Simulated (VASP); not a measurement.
# AlGaP2 (an interface model) in VASP: a series of runs, part 2 of 2

VASP 6.6.1. The steps go on from the part before.

### Step 3. Electrostatic potential, PBE

This run uses another cell than the first one, of 20.68 Å³/atom, 1.014 times its volume.

File INCAR:

```
PREC     = Accurate       # precision mode
ENCUT    = 520            # plane-wave cutoff, eV
EDIFF    = 1E-6           # SCF threshold, eV
ISMEAR   = 0              # smearing method
SIGMA    = 0.05           # smearing width, eV
LREAL    = False          # projectors in reciprocal space
LASPH    = True           # aspherical terms in the spheres
NELM     = 80             # most SCF steps
ALGO     = Normal         # electronic algorithm
ISIF     = 2              # what is computed and relaxed
LWAVE    = False          # write WAVECAR
LCHARG   = True           # write CHGCAR
GGA      = PE             # functional
LVHAR    = True         
KPAR     = 8
```

File KPOINTS:

```
regular mesh
0
Gamma
  6 4 1
```

File POSCAR:

```
AlGaP2                                  
1.0
    3.8699723759      0.0000000000      0.0000000000
    0.0000000000      5.4729674200      0.0000000000
    0.0000000000      0.0000000000     31.2479771190
  Al              P               Ga            
     8    16     8
Direct
     0.0000000000000000    0.0004740047065909    0.0008717079125052
     0.5000000000000000    0.5009394340060943    0.0632628834806190
     0.0000000000000000    0.0009152208258131    0.1258220132203874
     0.5000000000000000    0.5010595274712779    0.1884086462004774
     0.0000000000000000    0.0011445893556538    0.2510845274213610
     0.5000000000000000    0.5010500751161121    0.3137416120139256
     0.0000000000000000    0.0009490869615511    0.3763728556954453
     0.5000000000000000    0.5005232364880288    0.4388092254962455
     0.0000000000000000    0.2495844752696699    0.0633117563918781
     0.5000000000000000    0.7499069841220711    0.0008682394422415
     0.0000000000000000    0.2491906677076161    0.1884112025242081
     0.5000000000000000    0.7494292830871412    0.1257929008175041
     0.0000000000000000    0.2492690731052464    0.3137712999231354
     0.5000000000000000    0.7491458934389393    0.2510785615169653
     0.0000000000000000    0.2499122157960507    0.4387987793085352
     0.5000000000000000    0.7495116273904709    0.3763281615273471
     0.0000000000000000    0.2493879190351845    0.5638984076131928
     0.5000000000000000    0.7486273070908266    0.5012396328158947
     0.0000000000000000    0.2494902625757471    0.6887359602445547
     0.5000000000000000    0.7493198229035793    0.6263685895113026
     0.0000000000000000    0.2494480228845883    0.8133673020337150
     0.5000000000000000    0.7495160552385255    0.7510689191250255
     0.0000000000000000    0.2486325639318104    0.9383957709809795
     0.5000000000000000    0.7494424033476945    0.8757627328079569
     0.0000000000000000    0.0003831543518003    0.5014539696362282
     0.5000000000000000    0.5006602695739240    0.5638790912790999
     0.0000000000000000    0.0004019589442649    0.6263407400644442
     0.5000000000000000    0.5002536778385737    0.6887495688582133
     0.0000000000000000    0.0001707188338607    0.7510542987858158
     0.5000000000000000    0.5002411913116046    0.8133930780044228
     0.0000000000000000    0.0006330499861018    0.8757771151645086
     0.5000000000000000    0.5003862273035873    0.9381638941818649
```

Potentials or basis: VASP PAW PBE potentials, release 64 (Al, P, Ga_d).

Launch:

```sh
cat potpaw_PBE.64/Al/POTCAR potpaw_PBE.64/P/POTCAR potpaw_PBE.64/Ga_d/POTCAR > POTCAR
mpirun -np 8 vasp_std > vasp.out
```

OUTCAR:

```text
PREC = Accurate
   ENCUT = 520
   EDIFF = 1E-6
   ISMEAR = 0
   LREAL = False
   LASPH = True
   NELM = 80
   ISIF = 2
   GGA = PE

 ion  position               nearest neighbor table
   1  0.000  0.000  0.001-  10 2.37  10 2.37  23 2.38   9 2.38
   2  0.500  0.501  0.063-   9 2.37   9 2.37  10 2.38  12 2.38
   3  0.000  0.001  0.126-  12 2.37  12 2.37   9 2.38  11 2.38
   4  0.500  0.501  0.188-  11 2.38  11 2.38  12 2.38  14 2.38
   5  0.000  0.001  0.251-  14 2.38  14 2.38  11 2.38  13 2.38
   6  0.500  0.501  0.314-  13 2.38  13 2.38  16 2.38  14 2.38
[... 24 lines left out ...]
  31  0.000  0.001  0.876-  24 2.37  24 2.37  21 2.38  23 2.38
  32  0.500  0.500  0.938-  23 2.38  23 2.38  24 2.38  10 2.39

  LATTYP: Found a simple orthorhombic cell.
 ALAT       =     3.8699723759
 B/A-ratio  =     1.4142135624
 C/A-ratio  =     8.0744703279

  Lattice vectors:

 A1 = (   3.8699723759,   0.0000000000,   0.0000000000)
 A2 = (   0.0000000000,   5.4729674200,   0.0000000000)
 A3 = (   0.0000000000,   0.0000000000,  31.2479771190)

Analysis of symmetry for initial positions (statically):
=====================================================================
 Subroutine PRICEL returns:
 Original cell was already a primitive cell.

 Routine SETGRP: Setting up the symmetry group for a
 simple orthorhombic supercell.

 Subroutine GETGRP returns: Found  2 space group operations
 (whereof  2 operations were pure point group operations)
 out of a pool of  8 trial point group operations.

The static configuration has the point symmetry C_1h.

[... 175 lines left out ...]
   EFERMI_NEDOS =   21; number of points for ismear=-14 and -15
   IALGO  =     38    algorithm
   IMIX   =      4    mixing-type and parameters
     AMIX     =   0.40;   BMIX     =  1.00
     AMIX_MAG =   1.60;   BMIX_MAG =  1.00
  volume/ion in A,a.u.               =      20.68       139.57
  Fermi-wavevector in a.u.,A,eV,Ry     =   1.113042  2.103345 16.855761  1.238864
  Thomas-Fermi vector in A             =   2.249623
   LORBIT       =      0    0 simple, 1 ext, 2 COOP (PROOUT), +10 PAW based schemes
   GGA     = PE    functional components
   LHFCALC =     F    Hartree Fock is set to
   AEXX    =    0.0000 exact exchange contribution
   IVDW    =     0    specifies the selected vdW correction
   LEPSILON=     F    determine dielectric tensor
   LRPA    =     F    only Hartree local field effects (RPA)
 non-spin polarized calculation
 Gauss-broadening in eV      SIGMA  =   0.05
  energy-cutoff  :      520.00
  volume of cell :      661.84
 maximum number of plane-waves:     17864
 NGX is ok and might be reduce to    30
   NGX = 15   NGY = 21   NGZ =117

 number of electron     207.9999983 magnetization

 Free energy of the ion-electron system (eV)
  ---------------------------------------------------
  ext. energy  EPLUGINS =         0.00000000
  ---------------------------------------------------
  free energy    TOTEN  =      -155.95758865 eV

  energy without entropy =     -155.95758865  energy(sigma->0) =     -155.95758865

 E-fermi :   4.8991     XC(G=0):  -9.4401

 val. band max:        4.6458226725   @ k =   0.0000   0.0000   0.0000
 cond. band min:       5.9430493047   @ k =   0.0000   0.0000   0.0000
 fundamental gap:      1.2972266322
 Fermi energy:         4.8990517970

 k-point     1 :       0.0000    0.0000    0.0000
  band No.  band energies     occupation
      1      -9.9578      2.00000
      2      -9.9486      2.00000
      3      -9.9374      2.00000
      4      -9.9231      2.00000
      5      -9.9062      2.00000
      6      -9.8900      2.00000
[... 1417 lines left out ...]
    115       8.4057      0.00000
    116       8.4063      0.00000
 [bands above 116 left out]

------------------------ aborting loop because EDIFF is reached ----------------------------------------

  FORCE on cell =-STRESS in cart. coord.  units (eV):
  Direction    XX          YY          ZZ          XY          YZ          ZX
  --------------------------------------------------------------------------------------
  -------------------------------------------------------------------------------------
  Total        5.1482510      3.5949380      0.0504032      0.0000000     -0.0017172      0.0000000
  in kB       12.4628584      8.7026066      0.1220158      0.0000000     -0.0041571      0.0000000
  external PRESSURE =       7.0958270 kB  Pullay stress =       0.0000000 kB

 VOLUME and BASIS-vectors are now :
 -----------------------------------------------------------------------------
  energy-cutoff  :      520.00
  volume of cell :      661.84
      direct lattice vectors                 reciprocal lattice vectors
     3.869972376  0.000000000  0.000000000     0.258399777  0.000000000  0.000000000
     0.000000000  5.472967420  0.000000000     0.000000000  0.182716235  0.000000000
     0.000000000  0.000000000 31.247977119     0.000000000  0.000000000  0.032002072

 POSITION                                       TOTAL-FORCE (eV/Angst)
 -----------------------------------------------------------------------------------
      0.00000      0.00259      0.02724         0.000000      0.000246     -0.008037
      1.93499      2.74163      1.97684         0.000000     -0.008169      0.005333
      0.00000      0.00501      3.93168         0.000000     -0.002589      0.008462
      1.93499      2.74228      5.88739         0.000000     -0.006435      0.007043
      0.00000      0.00626      7.84588         0.000000     -0.008762      0.001951
      1.93499      2.74223      9.80379         0.000000     -0.006035     -0.008177
[... 24 lines left out ...]
      0.00000      0.00346     27.36626         0.000000      0.000705      0.012351
      1.93499      2.73860     29.31572         0.000000      0.004412      0.010165
 -----------------------------------------------------------------------------------
    total drift:                                0.000000      0.001517     -0.000139

  FREE ENERGIE OF THE ION-ELECTRON SYSTEM (eV)
  ---------------------------------------------------
  free  energy   TOTEN  =      -155.9575886548 eV

  energy  without entropy=     -155.9575886548  energy(sigma->0) =     -155.95758865
```

It took 3.2 min on 8 MPI ranks of AMD EPYC 9R45 (Zen 5), shared host; peak memory 1 GiB.

Results:

- Free energy: -155.9576 eV
- Pressure: 0.7 GPa
- Largest force: 0.016 eV/Å
- Band gap on the k mesh: 1.30 eV, direct

Forces on the atoms (eV/Å):
```
Al   0.000  0.000 -0.008
Al   0.000 -0.008  0.005
Al   0.000 -0.003  0.008
Al   0.000 -0.006  0.007
Al   0.000 -0.009  0.002
Al   0.000 -0.006 -0.008
Al   0.000 -0.005 -0.010
Al   0.000 -0.005 -0.004
P    0.000  0.002  0.004
P    0.000  0.001 -0.010
P    0.000  0.010  0.012
P    0.000  0.004  0.015
P    0.000  0.009 -0.014
P    0.000  0.010 -0.001
P    0.000  0.004 -0.001
P    0.000  0.000 -0.009
P    0.000 -0.004 -0.008
P    0.000  0.002  0.011
P    0.000 -0.007 -0.010
P    0.000 -0.004 -0.016
P    0.000 -0.007  0.013
P    0.000 -0.007  0.000
P    0.000 -0.003  0.000
P    0.000 -0.001  0.011
Ga   0.000  0.004  0.001
Ga   0.000  0.002 -0.004
Ga   0.000  0.002 -0.009
Ga   0.000  0.005 -0.009
Ga   0.000  0.007  0.000
Ga   0.000  0.006  0.009
Ga   0.000  0.001  0.012
Ga   0.000  0.004  0.010
```

Stress tensor (GPa, compression positive):
```
1.25 0.00 0.00
0.00 0.87 0.00
0.00 0.00 0.01
```
